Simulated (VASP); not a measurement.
Computed with PBE GGA, VASP's PBE PAW potentials (set 64) (plane waves; VASP 6.6.1).

The input files of a VASP run:

**POSCAR**
```
Al36Ti
1.0
  8.5611533216   0.0000000000   0.0000000000
  4.2805771590   7.4141765066   0.0000000000
  0.0000000000   0.0000000000  20.9409509579
Al Ti
36 1
Cart
  0.0000000000   0.0000000000   6.9753888822
  2.8537149201   0.0000000000   6.9753888822
  5.7074384015   0.0000000000   6.9753888822
  1.4268576261   2.4713896975   6.9753888822
  4.2805725463   2.4713896975   6.9753888822
  7.1342960276   2.4713896975   6.9753888822
  2.8537195329   4.9427868091   6.9753888822
  5.7074344530   4.9427868091   6.9753888822
  8.5611579343   4.9427868091   6.9753888822
  1.4268575154   0.8237965658   9.3054466134
  4.2805724356   0.8237965658   9.3054466134
  7.1342959169   0.8237965658   9.3054466134
  2.8537151416   3.2951862633   9.3054466134
  5.7074300617   3.2951862633   9.3054466134
  8.5611535430   3.2951862633   9.3054466134
  4.2805770483   5.7665833750   9.3054466134
  7.1342919684   5.7665833750   9.3054466134
  9.9880154497   5.7665833750   9.3054466134
  0.0000001107   1.6475931316  11.6355043445
  2.8537150309   1.6475931316  11.6355043445
  5.7074385122   1.6475931316  11.6355043445
  1.4268620174   4.1189902433  11.6355043445
  4.2805769376   4.1189902433  11.6355043445
  7.1343004189   4.1189902433  11.6355043445
  2.8537196436   6.5903799408  11.6355043445
  5.7074345637   6.5903799408  11.6355043445
  8.5611580450   6.5903799408  11.6355043445
  0.0000000000   0.0000000000  13.9655620757
  2.8537149201   0.0000000000  13.9655620757
  5.7074384015   0.0000000000  13.9655620757
  1.4268576261   2.4713896975  13.9655620757
  4.2805725463   2.4713896975  13.9655620757
  7.1342960276   2.4713896975  13.9655620757
  2.8537195329   4.9427868091  13.9655620757
  5.7074344530   4.9427868091  13.9655620757
  8.5611579343   4.9427868091  13.9655620757
  7.1343004189   4.1189902433  15.7016297330
```

File KPOINTS:
```
K-points
0
M
3 3 1
0 0 0
```

### INCAR
```
ISYM = 0
EDIFFG = -0.03
ALGO = Fast   # Davidson, then RMM-DIIS
LASPH = .TRUE.   # aspherical one-centre terms
LWAVE = .FALSE.
EDIFF = 1E-5   # SCF stop (eV)
GGA = PE   # PBE
SIGMA = 0.1
ISMEAR = 1
NELMIN = 4
NELM = 100   # most electronic steps
SYSTEM = Al36Ti
NSW = 60
LREAL = Auto   # projection in real space or not
LCHARG = .FALSE.
ENCUT = 400   # plane-wave cut-off (eV)
IBRION = 2
ISIF = 2
PREC = Normal
LMAXMIX = 4   # l cut-off of mixed one-centre charges
```

POTCAR, in this order: Al Ti (PBE.64 set). Program: vasp_std.

Output of the run:

### OSZICAR
```
...
       N       E                     dE             d eps       ncg     rms          rms(c)
DAV:   1    -0.133312954898E+03   -0.12600E-04   -0.21155E-05   632   0.136E-02    0.517E-03
RMM:   2    -0.133312965307E+03   -0.10409E-04   -0.77140E-06   467   0.869E-03    0.268E-02
RMM:   3    -0.133312956963E+03    0.83439E-05   -0.40979E-06   442   0.817E-03    0.378E-03
RMM:   4    -0.133312958399E+03   -0.14359E-05   -0.71065E-07   308   0.374E-03
   3 F= -.13331296E+03 E0= -.13331238E+03  d E =-.374083E+00
       N       E                     dE             d eps       ncg     rms          rms(c)
DAV:   1    -0.133341983331E+03   -0.29026E-01   -0.27388E-01   784   0.147E+00    0.181E-01
RMM:   2    -0.133343990724E+03   -0.20074E-02   -0.13904E-02   783   0.398E-01    0.449E-01
RMM:   3    -0.133342254130E+03    0.17366E-02   -0.38368E-03   852   0.223E-01    0.167E-01
RMM:   4    -0.133341897079E+03    0.35705E-03   -0.11383E-03   861   0.986E-02    0.519E-02
RMM:   5    -0.133341888664E+03    0.84148E-05   -0.31114E-04   933   0.488E-02    0.550E-02
RMM:   6    -0.133341883599E+03    0.50649E-05   -0.59268E-05   676   0.222E-02
   4 F= -.13334188E+03 E0= -.13334132E+03  d E =-.289252E-01
       N       E                     dE             d eps       ncg     rms          rms(c)
DAV:   1    -0.133365914180E+03   -0.24026E-01   -0.13307E+00   781   0.325E+00    0.401E-01
RMM:   2    -0.133372915730E+03   -0.70016E-02   -0.66179E-02   783   0.869E-01    0.838E-01
RMM:   3    -0.133368027705E+03    0.48880E-02   -0.18679E-02   851   0.490E-01    0.432E-01
RMM:   4    -0.133365634443E+03    0.23933E-02   -0.55326E-03   863   0.225E-01    0.112E-01
RMM:   5    -0.133365610563E+03    0.23880E-04   -0.15250E-03   988   0.111E-01    0.122E-01
RMM:   6    -0.133365597070E+03    0.13494E-04   -0.29450E-04   799   0.467E-02    0.684E-02
RMM:   7    -0.133365570902E+03    0.26168E-04   -0.24163E-04   771   0.375E-02    0.471E-02
RMM:   8    -0.133365571341E+03   -0.43924E-06   -0.52251E-05   617   0.199E-02
   5 F= -.13336557E+03 E0= -.13336487E+03  d E =-.526129E-01
       N       E                     dE             d eps       ncg     rms          rms(c)
DAV:   1    -0.133378738714E+03   -0.13168E-01   -0.18461E-01   782   0.127E+00    0.136E-01
RMM:   2    -0.133380221573E+03   -0.14829E-02   -0.66948E-03   788   0.275E-01    0.343E-01
RMM:   3    -0.133379104368E+03    0.11172E-02   -0.22149E-03   866   0.169E-01    0.117E-01
RMM:   4    -0.133378977721E+03    0.12665E-03   -0.70281E-04   890   0.768E-02    0.436E-02
RMM:   5    -0.133378950212E+03    0.27510E-04   -0.16754E-04   822   0.367E-02    0.398E-02
RMM:   6    -0.133378950667E+03   -0.45504E-06   -0.31296E-05   535   0.180E-02
   6 F= -.13337895E+03 E0= -.13337846E+03  d E =-.133793E-01
       N       E                     dE             d eps       ncg     rms          rms(c)
DAV:   1    -0.133389303596E+03   -0.10353E-01   -0.11568E+00   750   0.319E+00    0.337E-01
RMM:   2    -0.133396015060E+03   -0.67115E-02   -0.40465E-02   791   0.678E-01    0.701E-01
RMM:   3    -0.133392178649E+03    0.38364E-02   -0.13340E-02   868   0.414E-01    0.342E-01
RMM:   4    -0.133390957459E+03    0.12212E-02   -0.42092E-03   916   0.193E-01    0.107E-01
RMM:   5    -0.133390780100E+03    0.17736E-03   -0.10845E-03   989   0.924E-02    0.104E-01
RMM:   6    -0.133390787447E+03   -0.73470E-05   -0.19348E-04   817   0.375E-02    0.612E-02
RMM:   7    -0.133390779089E+03    0.83576E-05   -0.12733E-04   745   0.289E-02    0.261E-02
RMM:   8    -0.133390780206E+03   -0.11166E-05   -0.23672E-05   492   0.150E-02
   7 F= -.13339078E+03 E0= -.13339070E+03  d E =-.252089E-01
       N       E                     dE             d eps       ncg     rms          rms(c)
DAV:   1    -0.133391055349E+03   -0.27626E-03   -0.22768E-02   782   0.449E-01    0.508E-02
RMM:   2    -0.133391177081E+03   -0.12173E-03   -0.79183E-04   787   0.953E-02    0.101E-01
RMM:   3    -0.133391108021E+03    0.69060E-04   -0.26805E-04   835   0.584E-02    0.523E-02
RMM:   4    -0.133391077504E+03    0.30517E-04   -0.82516E-05   703   0.271E-02    0.126E-02
RMM:   5    -0.133391071500E+03    0.60040E-05   -0.19819E-05   484   0.147E-02
   8 F= -.13339107E+03 E0= -.13339094E+03  d E =-.255002E-01
       N       E                     dE             d eps       ncg     rms          rms(c)
DAV:   1    -0.133398562967E+03   -0.74855E-02   -0.13554E-01   750   0.112E+00    0.166E-01
RMM:   2    -0.133405347905E+03   -0.67849E-02   -0.98151E-03   798   0.310E-01    0.773E-01
RMM:   3    -0.133398530582E+03    0.68173E-02   -0.31957E-03   825   0.199E-01    0.628E-02
RMM:   4    -0.133398570926E+03   -0.40344E-04   -0.82994E-04   859   0.726E-02    0.455E-02
RMM:   5    -0.133398527554E+03    0.43372E-04   -0.14695E-04   744   0.369E-02    0.401E-02
RMM:   6    -0.133398532461E+03   -0.49065E-05   -0.76059E-05   682   0.224E-02
   9 F= -.13339853E+03 E0= -.13339851E+03  d E =-.746096E-02
       N       E                     dE             d eps       ncg     rms          rms(c)
DAV:   1    -0.133402052298E+03   -0.35247E-02   -0.17550E-01   756   0.127E+00    0.188E-01
RMM:   2    -0.133410864460E+03   -0.88122E-02   -0.12748E-02   801   0.351E-01    0.888E-01
RMM:   3    -0.133402009763E+03    0.88547E-02   -0.41613E-03   828   0.228E-01    0.713E-02
RMM:   4    -0.133402064032E+03   -0.54269E-04   -0.11131E-03   882   0.836E-02    0.538E-02
RMM:   5    -0.133402006369E+03    0.57663E-04   -0.18413E-04   768   0.414E-02    0.472E-02
RMM:   6    -0.133402014506E+03   -0.81373E-05   -0.10093E-04   701   0.250E-02    0.180E-02
RMM:   7    -0.133402007283E+03    0.72230E-05   -0.29740E-05   533   0.185E-02
  10 F= -.13340201E+03 E0= -.13340217E+03  d E =-.109358E-01
       N       E                     dE             d eps       ncg     rms          rms(c)
DAV:   1    -0.133405337974E+03   -0.33235E-02   -0.27031E-01   756   0.144E+00    0.309E-01
RMM:   2    -0.133438860608E+03   -0.33523E-01   -0.28956E-02   794   0.499E-01    0.159E+00
RMM:   3    -0.133404789903E+03    0.34071E-01   -0.10898E-02   805   0.357E-01    0.117E-01
RMM:   4    -0.133404899583E+03   -0.10968E-03   -0.21190E-03   850   0.105E-01    0.720E-02
RMM:   5    -0.133404799867E+03    0.99716E-04   -0.40139E-04   806   0.604E-02    0.490E-02
RMM:   6    -0.133404796079E+03    0.37886E-05   -0.10844E-04   716   0.284E-02    0.210E-02
RMM:   7    -0.133404796356E+03   -0.27713E-06   -0.25352E-05   520   0.155E-02
  11 F= -.13340480E+03 E0= -.13340496E+03  d E =-.278907E-02
       N       E                     dE             d eps       ncg     rms          rms(c)
DAV:   1    -0.133405004015E+03   -0.20794E-03   -0.10186E-02   774   0.282E-01    0.642E-02
RMM:   2    -0.133406511126E+03   -0.15071E-02   -0.14674E-03   794   0.107E-01    0.358E-01
RMM:   3    -0.133404975747E+03    0.15354E-02   -0.48607E-04   727   0.728E-02    0.233E-02
RMM:   4    -0.133404983590E+03   -0.78430E-05   -0.10807E-04   598   0.206E-02    0.135E-02
RMM:   5    -0.133404976554E+03    0.70361E-05   -0.18352E-05   507   0.133E-02
  12 F= -.13340498E+03 E0= -.13340514E+03  d E =-.296927E-02
       N       E                     dE             d eps       ncg     rms          rms(c)
DAV:   1    -0.133405859458E+03   -0.87587E-03   -0.30363E-02   765   0.538E-01    0.976E-02
RMM:   2    -0.133409186896E+03   -0.33274E-02   -0.36627E-03   794   0.183E-01    0.539E-01
RMM:   3    -0.133405827427E+03    0.33595E-02   -0.12092E-03   812   0.123E-01    0.288E-02
RMM:   4    -0.133405826322E+03    0.11047E-05   -0.24810E-04   748   0.386E-02    0.208E-02
RMM:   5    -0.133405813922E+03    0.12400E-04   -0.42114E-05   585   0.219E-02    0.168E-02
RMM:   6    -0.133405815269E+03   -0.13472E-05   -0.16376E-05   480   0.132E-02
  13 F= -.13340582E+03 E0= -.13340601E+03  d E =-.838715E-03
```

OUTCAR:
```
------------------------ aborting loop because EDIFF is reached ----------------------------------------
  FORCE on cell =-STRESS in cart. coord.  units (eV):
  Direction    XX          YY          ZZ          XY          YZ          ZX
  --------------------------------------------------------------------------------------
  Total       -5.0374297     -5.0378388     -0.1397876      0.0003528      0.0000143      0.0000093
  in kB       -6.0719472     -6.0724403     -0.1684953      0.0004252      0.0000172      0.0000113
  external PRESSURE =      -4.1042942 kB  Pullay stress =       0.0000000 kB
  volume of cell :     1329.20
      direct lattice vectors                 reciprocal lattice vectors
     8.561153322  0.000000000  0.000000000     0.116806692 -0.067438381  0.000000000
     4.280577159  7.414176507  0.000000000     0.000000000  0.134876746  0.000000000
     0.000000000  0.000000000 20.940950958     0.000000000  0.000000000  0.047753323
 POSITION                                       TOTAL-FORCE (eV/Angst)
 -----------------------------------------------------------------------------------
     12.83624      7.41101      7.01469         0.003834      0.002213      0.004511
      7.13429      7.38159      7.00005         0.000000     -0.010331      0.011562
      9.99350      7.41101      7.01469        -0.003837      0.002213      0.004509
      9.95979      2.48768      7.00005        -0.008947      0.005164      0.011560
      4.30879      2.48768      7.00004         0.008949      0.005166      0.011562
      7.13429      2.49140      6.91203        -0.000001      0.005618      0.002766
     11.41487      4.94912      7.01469        -0.000001     -0.004428      0.004511
      5.72476      4.93278      6.91203         0.004865     -0.002809      0.002767
      8.54382      4.93278      6.91203        -0.004866     -0.002808      0.002766
      1.43310      0.82740      9.33193         0.002147      0.001239     -0.004765
      4.27433      0.82740      9.33193        -0.002150      0.001243     -0.004767
      7.13429      0.85473      9.31801        -0.000000      0.001055     -0.006396
      2.85372      3.28798      9.33193         0.000002     -0.002482     -0.004765
      5.73214      3.30946      9.31394        -0.006669     -0.003851     -0.008382
      8.53644      3.30946      9.31394         0.006668     -0.003848     -0.008377
      4.30737      5.75111      9.31801         0.000913     -0.000527     -0.006395
      7.13430      5.73805      9.31394         0.000002      0.007700     -0.008376
      9.96123      5.75112      9.31801        -0.000915     -0.000528     -0.006397
      8.57147      1.67241     11.61704        -0.000221      0.004329      0.006307
      2.85372      1.64759     11.65940         0.000000      0.000001      0.015267
      5.69711      1.67241     11.61704         0.000219      0.004331      0.006307
      9.97169      4.09764     11.61704        -0.003863     -0.001973      0.006308
      4.29691      4.09764     11.61704         0.003860     -0.001978      0.006307
      7.13430      4.11899     11.58443         0.000002      0.000002     -0.010904
     11.41487      6.59038     11.56980        -0.000001      0.000001     -0.003829
      5.73409      6.58691     11.61704         0.003640     -0.002355      0.006305
      8.53450      6.58691     11.61704        -0.003640     -0.002359      0.006307
      0.00474      0.00274     13.88253         0.002746      0.001587     -0.013786
      7.13429      7.37456     14.04418         0.000001     -0.004695      0.011775
      5.70269      0.00274     13.88253        -0.002750      0.001583     -0.013788
      9.95370      2.49120     14.04418        -0.004066      0.002349      0.011775
      4.31488      2.49120     14.04417         0.004061      0.002346      0.011770
      7.13429      2.37896     13.94952        -0.000002     -0.002143     -0.009683
      2.85372      4.93731     13.88253        -0.000004     -0.003174     -0.013786
      5.62739      4.98900     13.94952        -0.001853      0.001068     -0.009682
      8.64121      4.98900     13.94952         0.001868      0.001079     -0.009699
      7.13431      4.11899     15.82226         0.000007      0.000004     -0.001166
 -----------------------------------------------------------------------------------
    total drift:                                0.000021      0.000009     -0.031723
  FREE ENERGIE OF THE ION-ELECTRON SYSTEM (eV)
  ---------------------------------------------------
  free  energy   TOTEN  =      -133.4058152690 eV

  energy  without entropy=     -133.4064119707  energy(sigma->0) =     -133.40601417

 reached required accuracy - stopping structural energy minimisation
```
(Selected blocks of OUTCAR.)

CONTCAR:
```
Al36Ti
   1.00000000000000
     8.5611533216000009    0.0000000000000000    0.0000000000000000
     4.2805771589999999    7.4141765065999996    0.0000000000000000
     0.0000000000000000    0.0000000000000000   20.9409509579000002
  Al              Ti
    36     1
Direct
     0.9995723332990439    0.9995724012574274    0.3349748246408701
     0.3355303860351399    0.9956054553090462    0.3342754183666221
     0.6675217111649259    0.9995723887651474    0.3349747411208924
     0.9956054405676801    0.3355304219377312    0.3342754405209198
     0.3355302195677714    0.3355302401092231    0.3342753279118635
     0.6653170527928290    0.3360322380887268    0.3300722986241356
     0.9995723420140417    0.6675217160897013    0.3349747215051700
     0.3360322048574222    0.6653170693849649    0.3300722699242157
     0.6653172451845332    0.6653172592147200    0.3300722841207027
     0.1115970035571177    0.1115970105016167    0.4456305912116705
     0.4434718074948035    0.1115971837083232    0.4456305639198516
     0.7756911919282820    0.1152835109555140    0.4449659154485430
     0.1115971908325292    0.4434717939547152    0.4456305495879839
     0.4463685039691302    0.4463685769941442    0.4447718084208445
     0.7739290331519039    0.4463690475434374    0.4447718212478720
     0.1152835202032479    0.7756911820166920    0.4449659006176789
     0.4463690341549968    0.7739290098605643    0.4447718173575199
     0.7756918914450300    0.7756918860283616    0.4449659138839024
     0.8884205678207170    0.2255695092781743    0.5547523938430671
     0.2222221711383447    0.2222222036264808    0.5567750676547385
     0.5526761977101701    0.2255698003441653    0.5547523944825796
     0.8884213757011601    0.5526764926649387    0.5547523449296756
     0.2255697865534075    0.5526762486657071    0.5547523988445831
     0.5555557728837366    0.5555557852017671    0.5531949341594807
     0.8888890536836944    0.8888890329329807    0.5524965241154941
     0.2255694939483939    0.8884205442434100    0.5547524121044168
     0.5526764654295808    0.8884213964412291    0.5547523592066381
     0.0003692773002197    0.0003692073322759    0.6629367690275080
     0.3360050204979389    0.9946564604598461    0.6706560701346126
     0.6659280296683205    0.0003696524534577    0.6629368148020675
     0.9946564196863460    0.3360050472861930    0.6706560694557044
     0.3360046750613374    0.3360046845664904    0.6706559105616142
     0.6728999203034496    0.3208666601717774    0.6661361104258070
     0.0003696497346654    0.6659280490425794    0.6629367959127276
     0.3208666815611358    0.6728999239218446    0.6661361706364276
     0.6729004220582818    0.6729004476367438    0.6661357781870709
     0.5555569070386743    0.5555564620098851    0.7555654730845295
```

The cell holds a wide vacuum, so values per volume refer to the whole cell.

The cell is a thin slab with vacuum, built from Al (fcc): a Ti adatom in an hcp hollow site of the close-packed face, above an Al atom of the second layer. The run has no spin polarisation, so a magnetic moment on Ti wasn't tried.
